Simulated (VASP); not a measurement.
# ZrP2 (I4/mmm) in VASP: single point with r2SCAN

Aim: the single point of ZrP2 with r2SCAN.

Everything below comes from runs of VASP 6.6.1. Logs are shortened: lines on timing, memory, paths and dates and some standing lists are left out, and cuts for length are marked.

**1. The cell of the first run**

It takes space group I4/mmm (No. 139, tetragonal). Conventional cell: a = 4.296 Å, b = 4.296 Å, c = 5.486 Å, α = 90.00°, β = 90.00°, γ = 90.00°. P (site symmetry -4m2) has 4 Zr at 2.55 Å and 6 P at 2.74 to 3.04 Å within 3.4 Å. Within 3.4 Å of Zr (site symmetry 4/mmm) lie 8 P at 2.55 Å.

**2. Single point, r2SCAN**

File POSCAR:

```
ZrP2
1.0
   -2.1481510000      2.1481510000      2.7431180000
    2.1481510000     -2.1481510000      2.7431180000
    2.1481510000      2.1481510000     -2.7431180000
P Zr
2 1
Direct
    0.7500000000      0.2500000000      0.5000000000
    0.2500000000      0.7500000000      0.5000000000
    0.0000000000      0.0000000000      0.0000000000
```

File INCAR.step1:

```
SYSTEM = ZrP2
PREC = Accurate ; ENCUT = 550
ISMEAR = -1 ; SIGMA = 0.0106
LREAL = .False. ; LASPH = .True.
NELM = 120 ; NBANDS = 18
GGA = PE ; ALGO = Normal
EDIFF = 1E-5 ; LWAVE = .True.
LCHARG = .False. ; GGA_COMPAT = .False.
```

File INCAR.step2:

```
SYSTEM = ZrP2
PREC = Accurate ; ENCUT = 550
EDIFF = 1E-6 ; ISMEAR = -1
SIGMA = 0.0106 ; LREAL = .False.
LASPH = .True. ; NELM = 120
ALGO = Normal ; ISIF = 2
LWAVE = .False. ; LCHARG = .True.
METAGGA = R2SCAN ; LMIXTAU = .True.
LELF = .True. ; LVHAR = .True.
NBANDS = 18 ; ISTART = 1
GGA_COMPAT = .False.
```

File KPOINTS:

```
Automatic mesh
0
Gamma
  8 8 8
  0 0 0
```

Potentials or basis: VASP PAW PBE potentials, release 64 (P, Zr_sv).

Command:

```
$ cat potpaw_PBE.64/P/POTCAR potpaw_PBE.64/Zr_sv/POTCAR > POTCAR
$ cp INCAR.step1 INCAR
$ mpirun -np 1 vasp_std > vasp.out
$ cp INCAR.step2 INCAR
$ mpirun -np 1 vasp_std > vasp.out
```

OUTCAR:

```text
SYSTEM = ZrP2
   PREC = Accurate
   ENCUT = 550
   EDIFF = 1E-6
   ISMEAR = -1
   LREAL = .False.
   LASPH = .True.
   NELM = 120
   ISIF = 2
   METAGGA = R2SCAN
   ISTART = 1

 ion  position               nearest neighbor table
   1  0.750  0.250  0.500-   3 2.55   3 2.55   3 2.55   3 2.55   2 2.74   2 2.74
   2  0.250  0.750  0.500-   3 2.55   3 2.55   3 2.55   3 2.55   1 2.74   1 2.74
   3  0.000  0.000  0.000-   1 2.55   2 2.55   1 2.55   2 2.55   1 2.55   2 2.55   1 2.55   2 2.55

  LATTYP: Found a body centered tetragonal cell.
 ALAT       =     4.2963020000
 C/A-ratio  =     1.2769670289

  Lattice vectors:

 A1 = (  -2.1481510000,   2.1481510000,   2.7431180000)
 A2 = (   2.1481510000,  -2.1481510000,   2.7431180000)
 A3 = (   2.1481510000,   2.1481510000,  -2.7431180000)

Analysis of symmetry for initial positions (statically):
=====================================================================
 Subroutine PRICEL returns:
 Original cell was already a primitive cell.

 Routine SETGRP: Setting up the symmetry group for a
 body centered tetragonal supercell.

 Subroutine GETGRP returns: Found 16 space group operations
 (whereof 16 operations were pure point group operations)
 out of a pool of 16 trial point group operations.

The static configuration has the point symmetry D_4h.

Analysis of symmetry for dynamics (positions and initial velocities):
=====================================================================
 Subroutine PRICEL returns:
 Original cell was already a primitive cell.

 Routine SETGRP: Setting up the symmetry group for a
 body centered tetragonal supercell.

 Subroutine GETGRP returns: Found 16 space group operations
 (whereof 16 operations were pure point group operations)
 out of a pool of 16 trial point group operations.

The dynamic configuration has the point symmetry D_4h.

 Subroutine INISYM returns: Found 16 space group operations
 (whereof 16 operations are pure point group operations),
 and found     1 'primitive' translations

----------------------------------------------------------------------------------------

                                     Primitive cell

  volume of cell :      50.6331

  direct lattice vectors                    reciprocal lattice vectors
    -2.148151000  2.148151000  2.743118000     0.000000000  0.232758312  0.182274332
     2.148151000 -2.148151000  2.743118000     0.232758312  0.000000000  0.182274332
     2.148151000  2.148151000 -2.743118000     0.232758312  0.232758312  0.000000000

  length of vectors
     4.093140823  4.093140823  4.093140823     0.295635525  0.295635525  0.329169961

  position of ions in fractional coordinates (direct lattice)
     0.750000000  0.250000000  0.500000000
     0.250000000  0.750000000  0.500000000
     0.000000000  0.000000000  0.000000000

  ion indices of the primitive-cell ions
   primitive index   ion index
                 1           1
                 2           2
                 3           3

----------------------------------------------------------------------------------------

 KPOINTS: Automatic mesh

Automatic generation of k-mesh.
 Grid dimensions read from file:
 generate k-points for:    8    8    8

 Generating k-lattice:

  Cartesian coordinates                     Fractional coordinates (reciprocal lattice)
     0.000000000  0.029094789  0.022784291     0.125000000  0.000000000  0.000000000
     0.029094789  0.000000000  0.022784291     0.000000000  0.125000000  0.000000000
     0.029094789  0.029094789  0.000000000     0.000000000  0.000000000  0.125000000

  Length of vectors
     0.036954441  0.036954441  0.041146245

  Shift w.r.t. Gamma in fractional coordinates (k-lattice)
     0.000000000  0.000000000  0.000000000

 Subroutine IBZKPT returns following result:
 ===========================================

 Found     59 irreducible k-points:

 Following reciprocal coordinates:
            Coordinates               Weight
  0.000000  0.000000  0.000000      1.000000
  0.125000 -0.000000  0.000000      8.000000
  0.250000 -0.000000  0.000000      8.000000
  0.375000 -0.000000  0.000000      8.000000
  0.500000 -0.000000  0.000000      4.000000
  0.125000  0.125000  0.000000      8.000000
[... 16 lines left out ...]
  0.250000  0.125000  0.125000     16.000000
  0.375000  0.125000  0.125000      8.000000
 [... further k-points ...]
   k-points           NKPTS =     59   k-points in BZ     NKDIM =     59   number of bands    NBANDS=     18
   number of dos      NEDOS =    301   number of ions     NIONS =      3
   total plane-waves  NPLWV =  32768
   dimension x,y,z NGX =    32 NGY =   32 NGZ =   32
   dimension x,y,z NGXF=    64 NGYF=   64 NGZF=   64
   ions per type =               2   1
   NGX,Y,Z   is equivalent  to a cutoff of  13.00, 13.00, 13.00 a.u.
   NGXF,Y,Z  is equivalent  to a cutoff of  25.99, 25.99, 25.99 a.u.
 SYSTEM =  ZrP2
   PREC   = accura    normal or accurate (medium, high low for compatibility)
   ISTART =      1    job   : 0-new  1-cont  2-samecut
   ICHARG =      0    charge: 1-file 2-atom 10-const
   ISPIN  =      1    spin polarized calculation?
   LNONCOLLINEAR =      F non collinear calculations
   LSORBIT =      F    spin-orbit coupling
   LASPH  =      T    aspherical Exc in radial PAW
   ENCUT  =  550.0 eV  40.42 Ry    6.36 a.u.   7.83  7.83  7.83*2*pi/ulx,y,z
   NELM   =    120;   NELMIN=  2; NELMDL=  0     # of ELM steps
   EDIFF  = 0.1E-05   stopping-criterion for ELM
   LREAL  =      F    real-space projection
   EDIFFG = 0.1E-04   stopping-criterion for IOM
   NSW    =      0    number of steps for IOM
   IBRION =     -1    ionic relax: 0-MD 1-quasi-New 2-CG
   NFREE  =      0    steps in history (QN), initial steepest desc. (CG)
   ISIF   =      2    stress and relaxation
   ISYM   =      2    0-nonsym 1-usesym 2-fastsym
   POTIM  = 0.5000    time-step for ionic-motion
   TEBEG  =    0.0;   TEEND  =   0.0 temperature during run
   PSTRESS=    0.0 pullay stress
   NELECT =      22.0000    total number of electrons
   NUPDOWN=      -1.0000    fix difference up-down
   EMIN   =  10.00;   EMAX   =-10.00  energy-range for DOS
   EFERMI =   0.00;   METHOD = LEGACY
   ISMEAR =    -1;   SIGMA  =   0.01  broadening in eV -4-tet -1-fermi 0-gaus
   EFERMI_NEDOS =   21; number of points for ismear=-14 and -15
   IALGO  =     38    algorithm
   IMIX   =      4    mixing-type and parameters
     AMIX     =   0.40;   BMIX     =  1.00
     AMIX_MAG =   1.60;   BMIX_MAG =  1.00
  volume/ion in A,a.u.               =      16.88       113.90
  Fermi-wavevector in a.u.,A,eV,Ry     =   1.239951  2.343167 20.918649  1.537477
  Thomas-Fermi vector in A             =   2.374412
   LORBIT       =      0    0 simple, 1 ext, 2 COOP (PROOUT), +10 PAW based schemes
   METAGGA = R2SCAN    functional components
   LHFCALC =     F    Hartree Fock is set to
   AEXX    =    0.0000 exact exchange contribution
   IVDW    =     0    specifies the selected vdW correction
   LEPSILON=     F    determine dielectric tensor
   LRPA    =     F    only Hartree local field effects (RPA)
 non-spin polarized calculation
  energy-cutoff  :      550.00
  volume of cell :       50.63
 maximum number of plane-waves:      1522
   NGX = 15   NGY = 15   NGZ = 15

 number of electron      21.9999998 magnetization

 Free energy of the ion-electron system (eV)
  ---------------------------------------------------
  ext. energy  EPLUGINS =         0.00000000
  ---------------------------------------------------
  free energy    TOTEN  =       -41.33432603 eV

  energy without entropy =      -41.33305886  energy(sigma->0) =      -41.33369245

 E-fermi :   9.2435     XC(G=0): -11.8264

 val. band max:        9.2391158618   @ k =  -0.2500   0.2500   0.2500
 cond. band min:       9.2451574563   @ k =  -0.2500  -0.3750   0.1250
 fundamental gap:      0.0060415946
 Fermi energy:         9.2435498644

 k-point     1 :       0.0000    0.0000    0.0000
  band No.  band energies     occupation
      1     -40.9217      2.00000
      2     -18.4259      2.00000
      3     -18.4259      2.00000
      4     -18.3854      2.00000
      5      -4.6771      2.00000
      6       2.2352      2.00000
[... 10 lines left out ...]
     17      15.8971      0.00000
     18      16.1030      0.00000

 k-point     2 :       0.1250   -0.0000    0.0000
  band No.  band energies     occupation
      1     -40.9204      2.00000
      2     -18.4462      2.00000
      3     -18.4307      2.00000
      4     -18.3939      2.00000
      5      -4.4569      2.00000
      6       1.2344      2.00000
[... 10 lines left out ...]
     17      15.0779      0.00000
     18      16.9643      0.00000

 k-point     3 :       0.2500   -0.0000    0.0000
  band No.  band energies     occupation
      1     -40.9173      2.00000
      2     -18.5045      2.00000
      3     -18.4422      2.00000
      4     -18.4044      2.00000
      5      -3.8567      2.00000
      6       0.0346      2.00000
[... 10 lines left out ...]
     17      15.3585      0.00000
     18      18.0127      0.00000

 k-point     4 :       0.3750   -0.0000    0.0000
  band No.  band energies     occupation
      1     -40.9143      2.00000
      2     -18.5647      2.00000
      3     -18.4538      2.00000
      4     -18.4114      2.00000
      5      -3.0664      2.00000
      6      -0.8986      2.00000
[... 375 lines left out ...]
      4     -18.4148      2.00000
      5      -3.3803      2.00000
      6      -0.3386      2.00000
[... 10 lines left out ...]
     17      16.4221      0.00000
     18      17.1206      0.00000

 k-point    23 :       0.2500    0.1250    0.1250
  band No.  band energies     occupation
      1     -40.9130      2.00000
      2     -18.5581      2.00000
      3     -18.4869      2.00000
      4     -18.4243      2.00000
      5      -2.6244      2.00000
      6      -1.0247      2.00000
[... 10 lines left out ...]
     17      15.7012      0.00000
     18      18.0820      0.00000

 k-point    24 :       0.3750    0.1250    0.1250
  band No.  band energies     occupation
      1     -40.9120      2.00000
      2     -18.5676      2.00000
      3     -18.4990      2.00000
      4     -18.4284      2.00000
      5      -2.0982      2.00000
      6      -1.4599      2.00000
[... 10 lines left out ...]
     17      15.7271      0.00000
     18      17.6427      0.00000

 [... further k-points ...]
[... 5 lines left out ...]
  --------------------------------------------------------------------------------------
  -------------------------------------------------------------------------------------
  Total        9.8109944      9.8109944      4.8644456      0.0000000      0.0000000     -0.0000000
  in kB      310.4484663    310.4484663    153.9252410      0.0000000      0.0000000     -0.0000000
  external PRESSURE =     258.2740578 kB  Pullay stress =       0.0000000 kB

 VOLUME and BASIS-vectors are now :
 -----------------------------------------------------------------------------
  energy-cutoff  :      550.00
  volume of cell :       50.63
      direct lattice vectors                 reciprocal lattice vectors
    -2.148151000  2.148151000  2.743118000     0.000000000  0.232758312  0.182274332
     2.148151000 -2.148151000  2.743118000     0.232758312  0.000000000  0.182274332
     2.148151000  2.148151000 -2.743118000     0.232758312  0.232758312  0.000000000

 POSITION                                       TOTAL-FORCE (eV/Angst)
 -----------------------------------------------------------------------------------
      0.00000      2.14815      1.37156        -0.000000      0.000000     -0.000000
      2.14815      0.00000      1.37156        -0.000000     -0.000000      0.000000
      0.00000      0.00000      0.00000         0.000000     -0.000000     -0.000000
 -----------------------------------------------------------------------------------
    total drift:                                0.000000     -0.000000     -0.000000

  FREE ENERGIE OF THE ION-ELECTRON SYSTEM (eV)
  ---------------------------------------------------
  free  energy   TOTEN  =       -41.3343260294 eV

  energy  without entropy=      -41.3330588627  energy(sigma->0) =      -41.33369245
```

It took 2.2 min on 1 thread of Intel Xeon (Emerald Rapids), shared host; peak memory 0.22 GiB.

What came out:

| Item | Value |
| --- | --- |
| Free energy | -41.3343 eV |
| Pressure | 25.8 GPa |
| Band gap on the k mesh | zero (bands 11 and 12 overlap by 1.73 eV) |

Stress tensor (GPa, compression positive):
```
31.04  0.00  0.00
 0.00 31.04  0.00
 0.00  0.00 15.39
```

Levels at points of the mesh, in eV from the Fermi level:
| k point | band 8 | band 9 | band 10 | band 11 | band 12 | band 13 | band 14 | band 15 |
| --- | --- | --- | --- | --- | --- | --- | --- | --- |
| (0.00, 0.00, 0.00) | -5.11 | -5.11 | -0.05 | 0.78 | 0.83 | 0.83 | 3.41 | 5.53 |
| (0.50, 0.00, 0.00) | -4.24 | -1.89 | -1.76 | -1.45 | -0.95 | 1.31 | 1.58 | 5.19 |
| (0.50, 0.50, 0.00) | -4.57 | -3.24 | -1.71 | 0.17 | 0.39 | 2.67 | 3.20 | 5.34 |
| (0.50, 0.50, 0.50) | -4.03 | -4.03 | -0.87 | -0.87 | 0.96 | 2.44 | 5.11 | 5.96 |

Caveat: the stress differs along the axes, from 15 to 31 GPa; the PAW data sets were made with another functional, which shifts forces and pressure a little.
